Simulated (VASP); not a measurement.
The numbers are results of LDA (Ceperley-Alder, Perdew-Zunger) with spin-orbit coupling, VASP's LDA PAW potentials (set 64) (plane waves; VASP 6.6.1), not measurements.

VASP input:

File KPOINTS:
```
Automatic mesh
0
Gamma
5 4 3
0 0 0
```

**INCAR**
```
! general
SYSTEM        = Bi
PREC          = Accurate
ENCUT         = 300
LREAL         = .FALSE.
LASPH         = .TRUE.

! electronic loop
EDIFF         = 1E-6
NELM          = 100
ALGO          = Normal
LMAXMIX       = 4

! smearing
ISMEAR        = 0
SIGMA         = 0.136

! functional
GGA_COMPAT    = .FALSE.

! spin
MAGMOM        = 12*0.0
LSORBIT       = .TRUE.
LNONCOLLINEAR = .TRUE.

! ions
ISIF          = 2

! output
LWAVE         = .FALSE.
LCHARG        = .FALSE.
LORBIT        = 11
```

**POSCAR**
```
Bi
1
    4.5173340000     0.0000000000     0.0000000000
    0.0000000000     4.4823570000     0.0000000000
   -1.4805630000     0.0000000000     6.5040610000
Bi
4
Direct
  0.8556900000   0.2500000000   0.7851800000
  0.1443100000   0.7500000000   0.2148200000
  0.6771700000   0.2500000000   0.3179000000
  0.3228300000   0.7500000000   0.6821000000
```

POTCAR, in this order: Bi_d (LDA.64 set). Program: vasp_ncl.

Q: What will the output report for the number of irreducible k-points (NKPTS), largest plane-wave count, number of space-group operations, FFT grid (NGX, NGY, NGZ)?

A: 
| Item | Value |
|---|---|
| number of irreducible k-points (NKPTS) | 24 |
| largest plane-wave count | 3144 |
| number of space-group operations | 4 |
| FFT grid (NGX, NGY, NGZ) | 28 × 28 × 40 |

The structure comes from a computed database's Bi entry; how it stands against other phases isn't given here. The cell was not relaxed at this level. The k-mesh is coarse (spacing up to 0.35 per Å, 2π included), so the numbers may not be converged in it. The run is one of a series of settings (GGA_COMPAT = .FALSE., LNONCOLLINEAR = .TRUE., LSORBIT = .TRUE., MAGMOM = 0.0 0.0 0.0 0.0 0.0 0.0 0.0 0.0 0.0 0.0 0.0 0.0, program vasp_ncl against the base run), some of them coarse on purpose.
